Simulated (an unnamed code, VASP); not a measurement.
MoHSeS: VASP beside the unnamed code

INCAR

```
PREC = Accurate
ENCUT = 520
EDIFF = 1E-6
ISMEAR = 0
SIGMA = 0.1
LREAL = False
LASPH = True
NELM = 150
ALGO = Normal
ISIF = 2
LWAVE = False
LCHARG = False
ISPIN = 2
MAGMOM = 0 0 0 1
LORBIT = 11
LMAXMIX = 4
LDIPOL = True
IDIPOL = 3
DIPOL = 0.5 0.5 0.343
GGA = PE
IVDW = 12
IBRION = 2
NSW = 36
EDIFFG = -0.025
```

File KPOINTS:

```
Automatic mesh
0
Gamma
  9 9 1
```

The input POSCAR:

```
MoHSeS
1.0
    3.1742275654      0.0000000000      0.0000000000
   -1.5871137827      2.7489617091      0.0000000000
    0.0000000000      0.0000000000     18.8593381646
Mo S Se H
1 1 1 1
Selective dynamics
Direct
    0.0000000000      0.0000000000      0.3074725839  F F F
    0.3333333333      0.6666666667      0.3902225041  F F F
    0.6666666667      0.3333333333      0.2120965203  F F F
    0.3333333333      0.6666666667      0.4623353210  F F T
```

Input for the unnamed code:

```yaml
crystal:
  lattice:
    - [3.1742275654, 0.0, 0.0]
    - [-1.5871137827, 2.7489617091, 0.0]
    - [0.0, 0.0, 18.8593381646]
  atoms:
    - { symbol: Mo, position: [0.0, 0.0, 0.3074725839] }
    - { symbol: S, position: [0.3333333333, 0.6666666667, 0.3902225041] }
    - { symbol: Se, position: [0.6666666667, 0.3333333333, 0.2120965203] }
    - { symbol: H, position: [0.3333333333, 0.6666666667, 0.462335321], spin: 1.0 }
basis:
  ecutwfc: 420
kpoints:
  mp_grid: { grid: [9, 9, 1] }
hamiltonian:
  xc: pbe
  dispersion: d3bj
scf:
  occupations: { method: gaussian, width: 0.1 }
output:
  forces: true
  eigenvalues: true
  populations: true
magnetization:
  spin_polarized: true
relax:
  adjacent_minimum: "off"
  f_tol: 0.025
  max_steps: 16
  constraints: [{ sites: [0, 1, 2] }, { sites: [3], fix: xy }]
efield:
  axis: 3
  dipole_correction: true
  ramp_width: 0.04
```

Alike in both runs: task relaxation of the atoms; functional PBE; dispersion D3(BJ); k mesh 9 × 9 × 1; occupations gaussian, width 0.1 eV; collinear spin.

```csv
,VASP,unnamed code
version,VASP 6.6.1,unnamed code
potentials or method,"VASP PAW PBE potentials, release 64 (Mo_sv, S, Se, H)","scalar-relativistic, plane waves, PAW"
plane-wave cutoff (eV),520,420
valence electrons in the cell,27,37
```

|  | VASP | unnamed code | unnamed code less VASP |
| --- | --- | --- | --- |
| gap on the k mesh at the Fermi level, each at its own relaxed structure (eV) | none | none | - |
| net moment per atom (μB) | 0.00 | 0.00 | 0.000 |
| energy change over the relaxation (meV/atom) | -2 | -2 | -0.5 |

A gap of «none» marks a metal or a gap that the smearing closes. The two sets of potentials don't hold the same shells in valence. The unnamed code warned: «seeded_moment_not_kept».

Time and hardware:

|  | VASP | unnamed code |
| --- | --- | --- |
| wall time | not given | 44 s |
| run on | 1 core | 1 thread |
| processor | Intel Xeon 6975P-C (Granite Rapids) | Arm Neoverse V2 |
| launch command | `mpirun -np 1 vasp_std > vasp.out` | `dft run input.yaml --threads 1 --pin off --max-ram 3072MiB --backend cpu --events-out ev --progress --plain --runs-dir out` |

Each time is that of a single run on a shared host, so it is rough. The unnamed code's time covers its whole relaxation, of 4 steps. The unnamed code was a development build. These times show the scale of the cost.
